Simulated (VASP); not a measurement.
Calculation: LDA (Ceperley-Alder, Perdew-Zunger), VASP's LDA PAW potentials (set 64) (plane waves; VASP).

VASP ran on this input.

POSCAR:
```
Na
1
   -1.8269340202     1.8269340202     1.8269340202
    1.8269340202    -1.8269340202     1.8269340202
    1.8269340202     1.8269340202    -1.8269340202
Na
1
Direct
  0.0000000000   0.0000000000   0.0000000000
```

INCAR:
```
IBRION = 2
LCHARG = .False.
ENCUT = 500   ! plane-wave cut-off (eV)
ISMEAR = 1   ! Methfessel-Paxton
LASPH = .True.   ! aspherical one-centre terms
ISIF = 3
PSTRESS = 50
NELM = 100   ! most electronic steps
SYSTEM = Na
NSW = 40   ! most ionic steps
ALGO = Normal   ! blocked Davidson
LWAVE = .False.
EDIFF = 1E-6   ! SCF stop (eV)
LREAL = .False.
SIGMA = 0.1   ! width (eV)
PREC = Accurate
EDIFFG = -0.02
```

**KPOINTS**
```
Regular mesh
0
Gamma
14 14 14
```

POTCAR, in this order: Na_pv (LDA.64 set). Program: vasp_std.

Problem. Estimate the energy per atom (σ→0) and band gap (on the k-mesh).

Solution. 
```yaml
energy per atom (σ→0): -1.343 eV/atom
band gap (on the k-mesh): none (metal, semimetal or under 0.01 eV)
```

### OSZICAR
```
...
DAV:   3    -0.134724443189E+01   -0.27563E+00   -0.27563E+00  1785   0.226E+01
DAV:   4    -0.134896823095E+01   -0.17238E-02   -0.17238E-02  1834   0.162E+00
DAV:   5    -0.134898910578E+01   -0.20875E-04   -0.20875E-04  1799   0.148E-01    0.292E-01
DAV:   6    -0.134554355600E+01    0.34455E-02   -0.13130E-03  1785   0.663E-01    0.181E-01
DAV:   7    -0.134343205449E+01    0.21115E-02   -0.16712E-03  1785   0.639E-01    0.250E-02
DAV:   8    -0.134340884578E+01    0.23209E-04   -0.10773E-04  1582   0.241E-01    0.269E-03
DAV:   9    -0.134340908653E+01   -0.24075E-06   -0.54104E-07   959   0.121E-02
   1 F= -.58222798E+00 E0= -.58198016E+00  d E =-.582228E+00
```

The compound is Na in the bcc structure. It was relaxed first under an external pressure of 5 GPa. With PSTRESS set, F and E0 in the last line of OSZICAR include the pressure–volume term; the energy per atom in the solution doesn't.
